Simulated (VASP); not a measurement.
Energy against volume of EuS (rock salt). Calculation: PBEsol GGA, VASP's PBE PAW potentials (set 64) (plane waves; VASP 6.6.1). Numerical set-up: 520 eV cut-off, 8×8×8 Γ-centred mesh, Gaussian smearing of 0.050 eV, potentials Eu_2 S.

The 4f electrons are frozen in the core of the lanthanide potential, so 4f levels, which can set the real gap, and their magnetism are missing.

| V (Å³/atom) | E (eV/atom) |
|---|---|
| 22.660 | -5.64584 |
| 23.384 | -5.66093 |
| 24.107 | -5.66568 |
| 24.830 | -5.66161 |

**Question.** Fit these four points and predict the energy of the run at 25.553 Å³/atom.

**Answer.** A cubic in V^(−2/3), the third-order Birch-Murnaghan form, passes through the four points with V0 = 24.12 Å³/atom and B0 = 65 GPa, and gives -5.6500 eV/atom there. The run gave -5.6500 eV/atom, -0.1 meV/atom from the fit; all five points give B0 = 65 GPa.

The compound is EuS in the rock salt structure. It was relaxed first, which changed the volume by -9 %.
